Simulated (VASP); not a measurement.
Level of theory: LDA (Ceperley-Alder, Perdew-Zunger), VASP's LDA PAW potentials (set 64) (plane waves; VASP 6.6.1).

VASP input:

**POSCAR**
```
NbC
1
    0.0000000000     2.2136093099     2.2136093099
    2.2136093099     0.0000000000     2.2136093099
    2.2136093099     2.2136093099     0.0000000000
Nb C
1 1
Direct
  0.0000000000   0.0000000000   0.0000000000
  0.5000000000   0.5000000000   0.5000000000
```

File KPOINTS:
```
Automatic mesh
0
Gamma
16 16 16
0 0 0
```

**INCAR**
```
SYSTEM  =  NbC
PREC  =  Accurate; ENCUT  =  520; LREAL  =  F
LASPH  =  T
EDIFF  =  1E-7; NELM  =  100; ALGO  =  Normal
LMAXMIX  =  4
ISMEAR  =  -5
ISIF  =  2
LWAVE  =  F; LCHARG  =  T; LORBIT  =  11
NEDOS  =  601
```

POTCAR, in this order: Nb_sv C (LDA.64 set). Program: vasp_std.

Output of the run:

OSZICAR:
```
       N       E                     dE             d eps       ncg     rms          rms(c)
DAV:   1     0.157089975779E+03    0.15709E+03   -0.92348E+03  3496   0.144E+03
DAV:   2    -0.159198857201E+02   -0.17301E+03   -0.16570E+03  4184   0.529E+02
DAV:   3    -0.258632798320E+02   -0.99434E+01   -0.94904E+01  5256   0.103E+02
DAV:   4    -0.263793988496E+02   -0.51612E+00   -0.51335E+00  4956   0.224E+01
DAV:   5    -0.264123037177E+02   -0.32905E-01   -0.32878E-01  5792   0.513E+00    0.135E+01
DAV:   6    -0.227959040935E+02    0.36164E+01   -0.18992E+01  5660   0.401E+01    0.402E+00
DAV:   7    -0.226571212769E+02    0.13878E+00   -0.75935E-01  5320   0.980E+00    0.252E+00
DAV:   8    -0.226448244261E+02    0.12297E-01   -0.11465E-01  4620   0.342E+00    0.660E-01
DAV:   9    -0.226426334132E+02    0.21910E-02   -0.21041E-02  4812   0.114E+00    0.301E-01
DAV:  10    -0.226428448156E+02   -0.21140E-03   -0.13966E-03  5644   0.446E-01    0.148E-01
DAV:  11    -0.226426913371E+02    0.15348E-03   -0.58487E-04  4312   0.184E-01    0.274E-02
DAV:  12    -0.226426965659E+02   -0.52288E-05   -0.40326E-05  5684   0.104E-01    0.120E-02
DAV:  13    -0.226426947234E+02    0.18425E-05   -0.18341E-06  5532   0.164E-02    0.806E-03
DAV:  14    -0.226426963047E+02   -0.15813E-05   -0.96991E-07  5496   0.169E-02    0.912E-03
DAV:  15    -0.226426953882E+02    0.91652E-06   -0.19468E-07  3648   0.340E-03    0.149E-03
DAV:  16    -0.226426952452E+02    0.14300E-06   -0.16115E-08  2332   0.164E-03    0.126E-03
DAV:  17    -0.226426952167E+02    0.28477E-07   -0.75853E-09  2228   0.154E-03
   1 F= -.22642695E+02 E0= -.22642695E+02  d E =0.000000E+00
```

### OUTCAR
```
------------------------ aborting loop because EDIFF is reached ----------------------------------------
  FORCE on cell =-STRESS in cart. coord.  units (eV):
  Direction    XX          YY          ZZ          XY          YZ          ZX
  --------------------------------------------------------------------------------------
  Total        0.0015731      0.0015731      0.0015731      0.0000000      0.0000000      0.0000000
  in kB        0.1161816      0.1161816      0.1161816      0.0000000      0.0000000      0.0000000
  external PRESSURE =       0.1161816 kB  Pullay stress =       0.0000000 kB
  volume of cell :       21.69
      direct lattice vectors                 reciprocal lattice vectors
     0.000000000  2.213609310  2.213609310    -0.225875450  0.225875450  0.225875450
     2.213609310  0.000000000  2.213609310     0.225875450 -0.225875450  0.225875450
     2.213609310  2.213609310  0.000000000     0.225875450  0.225875450 -0.225875450
  FREE ENERGIE OF THE ION-ELECTRON SYSTEM (eV)
  ---------------------------------------------------
  free  energy   TOTEN  =       -22.6426952167 eV

  energy  without entropy=      -22.6426952167  energy(sigma->0) =      -22.64269522

 total charge

# of ion       s       p       d       tot
------------------------------------------
    1        2.174   6.095   2.455  10.724
    2        0.875   1.557   0.000   2.432
--------------------------------------------------
tot          3.049   7.652   2.455  13.156
```
(Selected blocks of OUTCAR.)

For a metal the tetrahedron method with Blöchl corrections gives inexact stress and forces.

The compound is NbC in the rock salt structure. It was relaxed first. The electron count is odd and the run is not spin-polarised, which forces a metal.
